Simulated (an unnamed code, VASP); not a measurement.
# SiTe2 in two plane-wave programs

Wanted: the spread between two codes on one cell, functional and k mesh. The cell is taken from a series of runs on this material, whose earlier steps may have relaxed, scaled, displaced or heated it; both programs get it as it stands.

Calculated with the unnamed code; plane waves, with VASP 6.6.1 beside it; PBE.

## Step 1: The starting structure

The cell holds 3 atoms: 1 Si and 2 Te. Cell: a = 3.471 Å, b = 3.471 Å, c = 31.000 Å, α = 90.0°, β = 90.0°, γ = 120.0°. Vacuum lies along c.

## Step 2: unnamed code: zone-centre phonons, PBE

The unnamed code runs on its PAW soft_1 files.

Second derivatives magnify differences that forces hide, and they need a tight electronic threshold.

input.yaml

```yaml
crystal:
  lattice:
    - [3.4707000028, 0.0, 0.0]
    - [-1.7353500014, 3.0057143713, 0.0]
    - [0.0, 0.0, 31.0]
  atoms:
    - { symbol: Si, position: [0.3333333333, 0.6666666667, 0.3225806452] }
    - { symbol: Te, position: [0.6666666667, 0.3333333333, 0.3851254246] }
    - { symbol: Te, position: [0.6666666667, 0.3333333333, 0.2600358658] }
  periodic: [true, true, false]
kpoints:
  mp_grid: { grid: [15, 15, 1] }
hamiltonian:
  xc: pbe
  pseudopotentials: { kind: paw, paw: { folder: soft_1 } }
scf:
  occupations: { method: methfessel_paxton, width: 0.2 }
output:
  eigenvalues: true
phonons:
  method: dfpt
```

On the command line:

```sh
> dft run input.yaml --threads 4 --pin off --max-ram 16384MiB --backend cpu --events-out ev --progress --plain --runs-dir out
```

Numbers of over 12 decimals in the logs are rounded to 6 here.

What it wrote:

```text
Warning: crystal.symmetry: narrowed to the stabiliser of the run's FFT grids — unitary ops 12 → 6. A phonons.method: dfpt run fills in the rows of the dynamical matrix that it does not solve by its symmetry operations, which is exact only for operations that map its FFT grids onto themselves: filled in by any other, the frequencies could depend on the order in which like atoms are typed, or, by more than the grids' own error, on where the crystal sits among the grids' points. Excluded: 6 operations. The run can therefore solve more perturbations, solve them on more k-points, or both, and cost more. [rest of the remark cut]
Engine: dft, aarch64-unknown-linux-gnu
Pseudopotentials: kind: paw
Pseudopotential: Si, paw, valence charge 4, recommended cutoff 420 eV (normal), soft_1/Si.paw
Pseudopotential: Te, paw, valence charge 16, recommended cutoff 420 eV (normal), soft_1/Te.paw
Functional definition: PBE
  parameter kappa = 0.804
  parameter beta = 0.066725
  exchange = pbe_x(kappa = kappa, mu = beta*pi^2/3)
  correlation = pbe_c(beta = beta)
Crystal: 3 atoms, lattice volume = 323.390 Å³
Basis set: ecut = 420 eV, 6313 PW (Γ), exchange–correlation on 48×48×432 points (8 copies of the dense FFT grid, shifted against one another)
Bands: 22, of which v1, the nominal top of the filled ones, is band 18 counted from 1 (17 counted from 0)
Symmetry: 12 space group operations
k-points: 64 of 225 (irreducible under 2 space group operations, time reversal used)
Non-local potential: Si, projectors of the file, l = 0: 2, l = 1: 2, l = 2: 1
Non-local potential: Te, projectors of the file, l = 0: 2, l = 1: 2, l = 2: 2, l = 3: 1
PAW form: soft (Blöchl's): semilocal exchange-correlation on the pseudo side does not see the compensation charge
PAW one-centre angular grid: Si, 110 points (default); XC on 64 Gauss nodes
PAW one-centre angular grid: Te, 590 points (default); XC on 64 Gauss nodes
Initial density: superposition of atomic densities (neutral atoms: chi_scale 0, normalization atom)
Initial wavefunctions: pseudopotential atomic-orbital guess
Functional: x = pbe(κ = 0.804, μ = 0.219515), c = pbe(β = 0.066725)
iter 1 solved again at ethr=2.20e-3 eV; its pass at ethr=3.10e-3 eV (dr2=7.93e-1 eV) is discarded
SCF iter   1: F=—  HF=-14595.116247 eV  |F-HF|=—  |Δ(HF+E_count)|=         —  Δρ=8.67e-3  dr2=8.28e-1  ethr=2.20e-3  ⟨swp⟩=1.5  Hψ=13351  notcnv=0
preconditioner: auto → LDOS  [metal: Δε(μ)=0.123 eV  Ē_g=8.156 eV  σ=0.200 eV  W_gap=0.48  n_scr=18 (ndim 8)  ℏωp=8.3 eV  f_vac=0.729  D(μ)=1.25/eV (n_scr^D=8)  β→1.0]
SCF iter   2: F=—  HF=-14595.104591 eV  |F-HF|=—  |Δ(HF+E_count)|=   1.17e-2  S|Δr|=    0.00e0  Δρ=5.67e-3  dr2=7.47e-1  ethr=2.20e-3  ⟨swp⟩=5.5  Hψ=4227  notcnv=0  defer=13
SCF iter   3: F=—  HF=-14594.986990 eV  |F-HF|=—  |Δ(HF+E_count)|=   1.18e-1  S|Δr|=    0.00e0  Δρ=1.40e-3  dr2=2.32e-2  ethr=2.08e-3  ⟨swp⟩=4.4  Hψ=3280  notcnv=0  defer=12
SCF iter   4: F=—  HF=-14594.984884 eV  |F-HF|=—  |Δ(HF+E_count)|=   2.11e-3  S|Δr|=    0.00e0  Δρ=3.84e-4  dr2=6.92e-4  ethr=6.46e-5  ⟨swp⟩=3.3  Hψ=2680  notcnv=0  defer=9
SCF iter   5: F=—  HF=-14594.984904 eV  |F-HF|=—  |Δ(HF+E_count)|=   1.99e-5  S|Δr|=    0.00e0  Δρ=1.45e-4  dr2=5.04e-5  ethr=1.92e-6  ⟨swp⟩=3.7  Hψ=3422  notcnv=0  defer=8
SCF iter   6: F=—  HF=-14594.984883 eV  |F-HF|=—  |Δ(HF+E_count)|=   2.08e-5  S|Δr|=    0.00e0  Δρ=3.51e-5  dr2=2.43e-6  ethr=1.40e-7  ⟨swp⟩=2.9  Hψ=2923  notcnv=0  defer=8
SCF iter   7: F=—  HF=-14594.984929 eV  |F-HF|=—  |Δ(HF+E_count)|=   4.50e-5  S|Δr|=    0.00e0  Δρ=7.97e-6  dr2=1.38e-7  ethr=6.76e-9  ⟨swp⟩=3.4  Hψ=3251  notcnv=0  defer=7
SCF iter   8: F=—  HF=-14594.984929 eV  |F-HF|=—  |Δ(HF+E_count)|=   8.75e-8  S|Δr|=    0.00e0  Δρ=1.27e-6  dr2=4.04e-9  ethr=3.84e-10  ⟨swp⟩=3.3  Hψ=3244  notcnv=0  defer=7
SCF iter   9: F=—  HF=-14594.984929 eV  |F-HF|=—  |Δ(HF+E_count)|=   1.32e-8  S|Δr|=    0.00e0  Δρ=8.26e-7  dr2=1.54e-9  ethr=1.12e-11  ⟨swp⟩=3.7  Hψ=3276  notcnv=0  defer=7
SCF iter  10: F=-14594.984929 eV  HF=-14594.984929 eV  |F-HF|=2.87e-10  |Δ(HF+E_count)|=  8.48e-10  S|Δr|=    0.00e0  Δρ=4.66e-8  dr2=5.99e-12  ethr=1.00e-12  ⟨swp⟩=16.7  Hψ=14558  notcnv=0
SCF 1 converged in 10 iterations: F = -14594.984929 eV  dr2 = 5.99e-12
  greatest PAW one-centre occupation: 0.998 electrons in one spin orbital (limit 2), on the Te atom at site 1 (counted from 0), in its partial waves of l = 2
DFPT response loops at Γ: preconditioner auto → none (partly filled bands, converged f_vac=0.734); β = 0.50; Broyden in place of MSR1
SCF converged after 10 iterations
Stability not checked: this state was not tested for a lower state beside it, because cold or Methfessel-Paxton smearing, or corrected tetrahedra, fill the levels in a way that the test cannot read (fill_not_monotonic; see scf.lower_state_search)
Free energy (F): -14594.984929 eV
Harris-Foulkes:  -14594.984929 eV  (|F-HF|=2.87e-10)
Internal energy: -14594.986940 eV  (E = F + TS)
E sigma→0 (E₀):  -14594.985432 eV
Entropy (-TS):   0.002012 eV (0.671 meV/atom)
Fermi energy:    -4.477655 eV
Step filling:    the computed levels leave a gap of 0.0000 eV = 0.0 smearing widths at the electron count; against every level under it full and every level over it empty, smearing changes F+E_penalty+E_count by -0.764 meV and its σ→0 estimate by -1.267 meV
--- Per-component energies (eV) ---
  E_band       = -987.348988
  E_kinetic    = 384.657302
  E_local      = -65783.136920  (includes V_loc(G=0)·N_el)
  E_nonlocal   = 152.695982
  E_hartree    = 32649.695082
  E_xc         = -301.938363
  E_vxc        = -252.177022  (∫ρ·V_xc dr)
  E_paw        = -9850.971220  (= ΣΔE_a)
  E_vpaw       = -788.778422  (= ΣTr[D̂ρ^β])
  E_aug_tail   = 0.000229  (compensation charges beyond the density's cutoff)
  E_ewald      = 28154.010968
  E_smearing   = 0.002012  (= −TS)
  E_closure    = 0.000000  (closes the sum)
  Σ components = -14594.984929   (vs F -14594.984929, Δ=0.00e0)
--- Band table (eV; the first three rows and the last of 64) ---
  k-point 0: bands = [... 14 lower, -3.6187, -3.6187, -3.5313, -2.5137, -2.5137, -0.7623, -0.6851, -0.6851]
  k-point 1: bands = [... 14 lower, -4.4717, -3.8137, -3.2159, -3.0992, -2.6480, -0.9470 (-0.9470°), -0.6497, -0.5232]
  k-point 2: bands = [... 14 lower, -5.7655, -4.3280, -4.2587, -3.0847, -2.9895, -1.5363 (-1.5363°), -0.4205, -0.2284]
  k-point 63: bands = [... 14 lower, -8.8198, -8.1258, -6.5850, -5.8335, -4.6866, -2.5836, -0.6427, -0.4834]
  ° read free of the cell's end (the report's vacuum.weakly_bound_levels)
--- Phonons (Γ-DFPT): 6 representative perturbations + reference, on 64 of 225 k-points (Σ response iterations 24) ---
  ASR residual: 3.598e-5 → 0.000e0 eV/Å²; symmetrization residual: 2.054e-5 eV/Å²
  The last average, over the group as it would stand without the narrowing to the FFT grids, took up to 5.908e-6 eV/Å² of the zone centre's force constants
  ASR residual per site (eV/Å²): 1.57e-5 2.25e-5 3.60e-5
  Γ frequencies (cm⁻¹): 0.00 0.00 0.00 67.19 67.19 135.70 167.45 167.45 193.38
  non-analytic LO–TO correction: not included (Born effective charges unavailable; polar crystals: no LO–TO splitting at Γ)
```

Wall time 74 s (4 threads of Arm Neoverse V2, shared host); peak memory 1.7 GiB.

(Part 1 of 2 ends here.)

[Lines on the potential files, build, host, timing and source positions are cut from VASP's logs without a mark.]

[Logs are printed without paths, hosts, clocks, repeated set-up lines and the standing remarks that a program may print on its own settings, such as how far it seeks lower states.]

[Hosts, paths, dates, database ids (printed as entryN), source tags and the programs' standing remarks are cut or masked in the printed files.]

[VASP runs that did not converge can be left out without a line of their own.]
